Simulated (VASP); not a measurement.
VASP runs on NbAs (space group I4_1md) share one base input (PBE GGA, plane waves, VASP's PBE PAW potentials (set 64)) and change the settings named in each case.

**KPOINTS**
```
K-points
0
G
  9 9 9
```

INCAR:
```
LASPH = .TRUE.
EDIFF = 1E-6   ! SCF stop (eV)
ENCUT = 300   ! plane-wave cut-off (eV)
GGA = PE
SIGMA = 0.1
ALGO = Normal   ! blocked Davidson
PREC = Accurate
LCHARG = .FALSE.
LWAVE = .FALSE.
SYSTEM = NbAs
LREAL = .FALSE.   ! projection in real space or not
LMAXMIX = 4   ! l cut-off of mixed one-centre charges
ISMEAR = 0   ! Gaussian
NELM = 100   ! most electronic steps
ISIF = 2   ! forces and stress, cell fixed
```

**POSCAR**
```
NbAs
1.0
 -1.7622160000   1.7622160000   6.0036440000
  1.7622160000  -1.7622160000   6.0036440000
  1.7622160000   1.7622160000  -6.0036440000
Nb As
2 2
Cartesian
 -0.0000000000   0.0000000000   9.0021039594
  1.7622160000  -0.0000000000   6.0002819594
  0.0000000000  -0.0000000000   2.0085791366
  0.0000000000   1.7622160000   5.0104011366
```

POTCAR, in this order: Nb_sv As (PBE.64 set). Program: vasp_std.

Problem. The input is changed, and against the base run the energy per atom (σ→0) increases by 0.171 eV/atom; the pressure decreases by 3.92 GPa; the largest force rises by 0.313 eV/Å. Which change was made?
(A) EDIFF = 1E-03, ENCUT = 150, SIGMA = 0.2, KPOINTS 4×4×4 Γ-centred mesh shifted by (0.5, 0.5, 0.5)
(B) EDIFF = 1E-09, ENCUT = 420, KPOINTS 13×13×13 Γ-centred mesh
(C) EDIFF = 1E-03, ENCUT = 210, KPOINTS 4×4×4 Γ-centred mesh shifted by (0.5, 0.5, 0.5)
(D) EDIFF = 1E-04, ENCUT = 240, SIGMA = 0.272, KPOINTS 2×2×2 Γ-centred mesh shifted by (0.5, 0.5, 0.5)

Solution. D, EDIFF = 1E-04, ENCUT = 240, SIGMA = 0.272, KPOINTS 2×2×2 Γ-centred mesh shifted by (0.5, 0.5, 0.5)

At this cut-off the stress carries a Pulay error, which pulls relaxed volumes low.

The structure comes from a computed database's NbAs entry; how it stands against other phases isn't given here. The cell was not relaxed at this level.
